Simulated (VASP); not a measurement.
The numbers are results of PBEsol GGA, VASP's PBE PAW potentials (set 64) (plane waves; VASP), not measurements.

The input files of a VASP run:

### INCAR
```
# general
SYSTEM  = GeS
PREC    = Accurate
ENCUT   = 400
LREAL   = .False.
LASPH   = .True.
ICHARG  = 11

# electronic loop
EDIFF   = 1E-7
NELM    = 100
ALGO    = Normal
LMAXMIX = 4

# smearing
ISMEAR  = 0
SIGMA   = 0.05

# functional
GGA     = PS

# output
LWAVE   = .False.
LCHARG  = .False.
LORBIT  = 11
```

File POSCAR:
```
GeS
1.0
  3.6578673470   0.0000000000   0.0000000000
  0.0000000000   4.1552398578   0.0000000000
  0.0000000000   0.0000000000  10.3156912244
Ge S
4 4
direct
  0.2500000000   0.3820624148   0.3799590683
  0.2500000000   0.1179375852   0.8799590683
  0.7500000000   0.6179375852   0.6200409317
  0.7500000000   0.8820624148   0.1200409317
  0.2500000000   0.4974657483   0.1480984248
  0.2500000000   0.0025342517   0.6480984248
  0.7500000000   0.5025342517   0.8519015752
  0.7500000000   0.9974657483   0.3519015752
```

KPOINTS:
```
k-points along high-symmetry lines
7
Line-mode
Reciprocal
  0.000000   0.000000   0.000000 ! GAMMA
  0.000000   0.000000   0.500000 ! X

  0.000000   0.000000   0.500000 ! X
  0.500000   0.000000   0.500000 ! S

  0.500000   0.000000   0.500000 ! S
  0.500000   0.000000   0.000000 ! Y

  0.500000   0.000000   0.000000 ! Y
  0.000000   0.000000   0.000000 ! GAMMA

  0.000000   0.000000   0.000000 ! GAMMA
  0.000000   0.500000   0.000000 ! Z

  0.000000   0.500000   0.000000 ! Z
  0.000000   0.500000   0.500000 ! U

  0.000000   0.500000   0.500000 ! U
  0.500000   0.500000   0.500000 ! R

  0.500000   0.500000   0.500000 ! R
  0.500000   0.500000   0.000000 ! T

  0.500000   0.500000   0.000000 ! T
  0.000000   0.500000   0.000000 ! Z

  0.000000   0.000000   0.500000 ! X
  0.000000   0.500000   0.500000 ! U

  0.500000   0.000000   0.000000 ! Y
  0.500000   0.500000   0.000000 ! T

  0.500000   0.000000   0.500000 ! S
  0.500000   0.500000   0.500000 ! R
```

POTCAR, in this order: Ge_d S (PBE.64 set). Program: vasp_std. Read from the step before: CHGCAR.

The run wrote:

File OUTCAR:
```
 ion  position               nearest neighbor table
   1  0.250  0.382  0.380-   5 2.44   8 2.45   8 2.45
   2  0.250  0.118  0.880-   6 2.44   7 2.45   7 2.45
   3  0.750  0.618  0.620-   7 2.44   6 2.45   6 2.45
   4  0.750  0.882  0.120-   8 2.44   5 2.45   5 2.45
   5  0.250  0.497  0.148-   1 2.44   4 2.45   4 2.45
   6  0.250  0.003  0.648-   2 2.44   3 2.45   3 2.45
   7  0.750  0.503  0.852-   3 2.44   2 2.45   2 2.45
   8  0.750  0.997  0.352-   4 2.44   1 2.45   1 2.45
  LATTYP: Found a simple orthorhombic cell.
 ALAT       =     3.6578673470
 B/A-ratio  =     1.1359733592
 C/A-ratio  =     2.8201381422
 Subroutine PRICEL returns:
 Original cell was already a primitive cell.
 Subroutine GETGRP returns: Found  8 space group operations
The static configuration has the point symmetry S_2 .
 The point group associated with its full space group is D_2h.
The dynamic configuration has the point symmetry S_2 .
 Subroutine INISYM returns: Found  8 space group operations
   k-points           NKPTS =     84   k-points in BZ     NKDIM =     84   number of bands    NBANDS=     48
   number of dos      NEDOS =    301   number of ions     NIONS =      8
   total plane-waves  NPLWV =  47040
   dimension x,y,z NGX =    24 NGY =   28 NGZ =   70
   dimension x,y,z NGXF=    48 NGYF=   56 NGZF=  140
   ions per type =               4   4
   PREC   = accura    normal or accurate (medium, high low for compatibility)
   ISTART =      0    job   : 0-new  1-cont  2-samecut
   ICHARG =     11    charge: 1-file 2-atom 10-const
   ISPIN  =      1    spin polarized calculation?
   LNONCOLLINEAR =      F non collinear calculations
   LSORBIT =      F    spin-orbit coupling
   INIWAV =      1    electr: 0-lowe 1-rand  2-diag
   ENCUT  =  400.0 eV  29.40 Ry    5.42 a.u.   5.97  6.78 16.82*2*pi/ulx,y,z
   NELM   =    100;   NELMIN=  2; NELMDL= -5     # of ELM steps
   EDIFF  = 0.1E-06   stopping-criterion for ELM
   LREAL  =      F    real-space projection
   NLSPLINE    = F    spline interpolate recip. space projectors
   LMAXMIX     =    4 max onsite mixed and CHGCAR
   VOSKOWN=      0    Vosko Wilk Nusair interpolation
...
```

File OSZICAR:
```
       N       E                     dE             d eps       ncg     rms          rms(c)
DAV:   1     0.852685579535E+03    0.85269E+03   -0.31751E+04 10184   0.334E+03
DAV:   2     0.127678017464E+03   -0.72501E+03   -0.69739E+03  8072   0.925E+02
DAV:   3    -0.266607804878E+02   -0.15434E+03   -0.14754E+03  9424   0.218E+02
DAV:   4    -0.386357517441E+02   -0.11975E+02   -0.11790E+02  9760   0.678E+01
DAV:   5    -0.390201784603E+02   -0.38443E+00   -0.38349E+00  9528   0.127E+01
DAV:   6    -0.390351542005E+02   -0.14976E-01   -0.14969E-01 10888   0.219E+00
DAV:   7    -0.390355664099E+02   -0.41221E-03   -0.41218E-03  9768   0.340E-01
DAV:   8    -0.390355851021E+02   -0.18692E-04   -0.18692E-04 11544   0.651E-02
DAV:   9    -0.390355856003E+02   -0.49823E-06   -0.49816E-06  8616   0.771E-03
DAV:  10    -0.390355856308E+02   -0.30466E-07   -0.30294E-07  6464   0.187E-03
   1 F= -.39035586E+02 E0= -.39035586E+02  d E =-.878719E-11
```

OUTCAR:
```
 val. band max:        5.4479353142   @ k =   0.0000   0.3333   0.0000

 cond. band min:       6.2727116946   @ k =   0.0000   0.0000   0.0000



 k-point     1 :       0.0000    0.0000    0.0000
  band No.  band energies     occupation
      1     -18.9630      2.00000
      2     -18.9574      2.00000
      3     -18.9543      2.00000
      4     -18.9517      2.00000
      5     -18.9508      2.00000
      6     -18.9493      2.00000
      7     -18.9490      2.00000
      8     -18.9467      2.00000
      9     -18.9249      2.00000
     10     -18.9244      2.00000
     11     -18.9206      2.00000
     12     -18.9167      2.00000
     13     -18.9165      2.00000
     14     -18.9158      2.00000
     15     -18.8961      2.00000
     16     -18.8952      2.00000
     17     -18.8945      2.00000
     18     -18.8904      2.00000
     19     -18.8903      2.00000
     20     -18.8891      2.00000
     21      -9.4444      2.00000
     22      -8.9687      2.00000
     23      -7.7788      2.00000
     24      -6.9429      2.00000
     25      -2.6569      2.00000
     26      -1.9151      2.00000
     27      -0.7072      2.00000
     28       0.2861      2.00000
     29       0.5166      2.00000
     30       1.2436      2.00000
     31       1.5706      2.00000
     32       1.6275      2.00000
     33       1.6478      2.00000
     34       2.1268      2.00000
     35       2.9896      2.00000
     36       3.2910      2.00000
     37       3.6944      2.00000
     38       4.4256      2.00000
     39       4.5341      2.00000
     40       5.2629      2.00000
     41       6.2727      0.00000
     42       8.0212      0.00000
     43       8.1841      0.00000
     44       8.4942      0.00000
     45       8.5951      0.00000
     46       9.0407      0.00000
     47       9.3377      0.00000
     48      10.2795      0.00000

 k-point     2 :       0.0000    0.0000    0.0833
  band No.  band energies     occupation
      1     -18.9629      2.00000
...
```

The density is held fixed in this step, so its total energy and stress have no physical meaning.

The compound is GeS in the sg62 structure. It was relaxed first.
